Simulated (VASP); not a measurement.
Computed with PBE GGA with D3 dispersion (Becke-Johnson damping), VASP's PBE PAW potentials (set 64) (plane waves; VASP).

Input for VASP

**KPOINTS**
```
Automatic mesh
0
Gamma
3 3 1
0 0 0
```

POSCAR:
```
WS2 slab of WS2/Bi
1
    9.4500000000     0.0000000000     0.0000000000
   -4.7250000000     8.1839400000     0.0000000000
    0.0000000000     0.0000000000    18.1539200000
W S
9 18
Direct
  0.2222220000   0.1111110000   0.5000000000
  0.2222220000   0.4444440000   0.5000000000
  0.2222220000   0.7777780000   0.5000000000
  0.5555560000   0.1111110000   0.5000000000
  0.5555560000   0.4444440000   0.5000000000
  0.5555560000   0.7777780000   0.5000000000
  0.8888890000   0.1111110000   0.5000000000
  0.8888890000   0.4444440000   0.5000000000
  0.8888890000   0.7777780000   0.5000000000
  0.1111110000   0.2222220000   0.5868660000
  0.1111110000   0.2222220000   0.4131340000
  0.1111110000   0.5555560000   0.5868660000
  0.1111110000   0.5555560000   0.4131340000
  0.1111110000   0.8888890000   0.5868660000
  0.1111110000   0.8888890000   0.4131340000
  0.4444440000   0.2222220000   0.5868660000
  0.4444440000   0.2222220000   0.4131340000
  0.4444440000   0.5555560000   0.5868660000
  0.4444440000   0.5555560000   0.4131340000
  0.4444440000   0.8888890000   0.5868660000
  0.4444440000   0.8888890000   0.4131340000
  0.7777780000   0.2222220000   0.5868660000
  0.7777780000   0.2222220000   0.4131340000
  0.7777780000   0.5555560000   0.5868660000
  0.7777780000   0.5555560000   0.4131340000
  0.7777780000   0.8888890000   0.5868660000
  0.7777780000   0.8888890000   0.4131340000
```

INCAR:
```
NELM = 100
SYMPREC = 1E-4
LDIPOL = .TRUE.
IDIPOL = 3
ISMEAR = 0   # Gaussian
LMAXMIX = 6
PREC = Normal
ENCUT = 350
LASPH = .TRUE.
ALGO = Normal   # blocked Davidson
IVDW = 12   # D3, Becke-Johnson
SYSTEM = WS2 slab of WS2/Bi
LCHARG = .FALSE.
LREAL = Auto
SIGMA = 0.05   # width (eV)
ISIF = 2
NSW = 70
LWAVE = .TRUE.
NELMIN = 4
GGA = PE
EDIFF = 1E-5   # SCF stop (eV)
IBRION = 2
EDIFFG = -0.03   # ionic stop
DIPOL = 0.5 0.5 0.5
```

POTCAR, in this order: W S (PBE.64 set). Program: vasp_std.

The resulting files:

File OSZICAR:
```
       N       E                     dE             d eps       ncg     rms          rms(c)
DAV:   1     0.114996567862E+04    0.11500E+04   -0.48413E+04   590   0.949E+02
DAV:   2    -0.428943353849E+02   -0.11929E+04   -0.11613E+04   844   0.236E+02
DAV:   3    -0.219616277049E+03   -0.17672E+03   -0.17559E+03   684   0.100E+02
DAV:   4    -0.226036985938E+03   -0.64207E+01   -0.63898E+01   788   0.210E+01
DAV:   5    -0.226249296138E+03   -0.21231E+00   -0.21194E+00   884   0.370E+00    0.865E+01
DAV:   6    -0.215297228158E+03    0.10952E+02   -0.60262E+01   828   0.181E+01    0.402E+01
DAV:   7    -0.213917343388E+03    0.13799E+01   -0.17115E+01   756   0.117E+01    0.182E+01
DAV:   8    -0.213417983549E+03    0.49936E+00   -0.20690E+00   772   0.432E+00    0.346E+00
DAV:   9    -0.213374499083E+03    0.43484E-01   -0.55008E-01   860   0.182E+00    0.120E+00
DAV:  10    -0.213361900559E+03    0.12599E-01   -0.10989E-01   812   0.914E-01    0.115E+00
DAV:  11    -0.213359801627E+03    0.20989E-02   -0.33299E-02   812   0.517E-01    0.222E-01
DAV:  12    -0.213356969201E+03    0.28324E-02   -0.12467E-02   772   0.310E-01    0.226E-01
DAV:  13    -0.213357170461E+03   -0.20126E-03   -0.24300E-03   804   0.111E-01    0.934E-02
DAV:  14    -0.213357854541E+03   -0.68408E-03   -0.13909E-04   716   0.360E-02    0.620E-02
DAV:  15    -0.213358494831E+03   -0.64029E-03   -0.28543E-04   676   0.317E-02    0.478E-02
DAV:  16    -0.213358764695E+03   -0.26986E-03   -0.10352E-04   764   0.249E-02    0.369E-02
DAV:  17    -0.213358986240E+03   -0.22154E-03   -0.52250E-05   540   0.142E-02    0.266E-02
DAV:  18    -0.213359211888E+03   -0.22565E-03   -0.99513E-06   476   0.702E-03    0.137E-02
DAV:  19    -0.213359383796E+03   -0.17191E-03   -0.74596E-06   484   0.511E-03    0.587E-03
DAV:  20    -0.213359471396E+03   -0.87600E-04   -0.53064E-06   468   0.378E-03    0.344E-03
DAV:  21    -0.213359510132E+03   -0.38736E-04   -0.30461E-06   444   0.329E-03    0.326E-03
DAV:  22    -0.213359516656E+03   -0.65241E-05   -0.88056E-07   404   0.213E-03
   1 F= -.22179607E+03 E0= -.22179607E+03  d E =-.221796E+03
```

File OUTCAR:
```
------------------------ aborting loop because EDIFF is reached ----------------------------------------
 Edisp (eV)   -8.43656
  FORCE on cell =-STRESS in cart. coord.  units (eV):
  Direction    XX          YY          ZZ          XY          YZ          ZX
  --------------------------------------------------------------------------------------
  Total       0.56769     0.56769    -0.99193     0.00000     0.00000     0.00000
  in kB       0.64782     0.64782    -1.13195     0.00000     0.00000     0.00000
  external pressure =        0.05 kB  Pullay stress =        0.00 kB
  volume of cell :     1403.99
      direct lattice vectors                 reciprocal lattice vectors
     9.450000000  0.000000000  0.000000000     0.105820106  0.061095267  0.000000000
    -4.725000000  8.183940000  0.000000000     0.000000000  0.122190534  0.000000000
     0.000000000  0.000000000 18.153920000     0.000000000  0.000000000  0.055084522
 POSITION                                       TOTAL-FORCE (eV/Angst)
 -----------------------------------------------------------------------------------
      1.57500      0.90933      9.07696         0.000000      0.000000      0.000000
      0.00000      3.63730      9.07696         0.000000      0.000000      0.000000
     -1.57500      6.36529      9.07696        -0.000000      0.000000      0.000000
      4.72500      0.90933      9.07696        -0.000000     -0.000000      0.000000
      3.15001      3.63730      9.07696         0.000000      0.000000      0.000000
      1.57500      6.36529      9.07696        -0.000000      0.000000      0.000000
      7.87500      0.90933      9.07696         0.000000      0.000000      0.000000
      6.30000      3.63730      9.07696        -0.000000     -0.000000      0.000000
      4.72500      6.36529      9.07696        -0.000000      0.000000      0.000000
      0.00000      1.81865     10.65392         0.000000     -0.000000     -0.001699
      0.00000      1.81865      7.50000         0.000000     -0.000000      0.001699
     -1.57500      4.54664     10.65392         0.000000      0.000000     -0.001699
     -1.57500      4.54664      7.50000         0.000000     -0.000000      0.001699
     -3.15000      7.27461     10.65392         0.000000      0.000000     -0.001699
     -3.15000      7.27461      7.50000         0.000000      0.000000      0.001699
      3.15000      1.81865     10.65392         0.000000     -0.000000     -0.001699
      3.15000      1.81865      7.50000         0.000000     -0.000000      0.001699
      1.57499      4.54664     10.65392        -0.000000      0.000000     -0.001699
      1.57499      4.54664      7.50000        -0.000000      0.000000      0.001699
     -0.00000      7.27461     10.65392        -0.000000      0.000000     -0.001699
     -0.00000      7.27461      7.50000         0.000000      0.000000      0.001699
      6.30000      1.81865     10.65392         0.000000     -0.000000     -0.001699
      6.30000      1.81865      7.50000         0.000000     -0.000000      0.001699
      4.72500      4.54664     10.65392        -0.000000     -0.000000     -0.001699
      4.72500      4.54664      7.50000        -0.000000     -0.000000      0.001699
      3.15000      7.27461     10.65392         0.000000     -0.000000     -0.001699
      3.15000      7.27461      7.50000         0.000000      0.000000      0.001699
 -----------------------------------------------------------------------------------
    total drift:                                0.015124     -0.008733      0.000000
  FREE ENERGIE OF THE ION-ELECTRON SYSTEM (eV)
  ---------------------------------------------------
  free  energy   TOTEN  =      -221.7960734468 eV

  energy  without entropy=     -221.7960734468  energy(sigma->0) =     -221.79607345

 reached required accuracy - stopping structural energy minimisation
```
(Selected blocks of OUTCAR.)

The cell is a thin slab with vacuum, built from WS2 (2H layered).
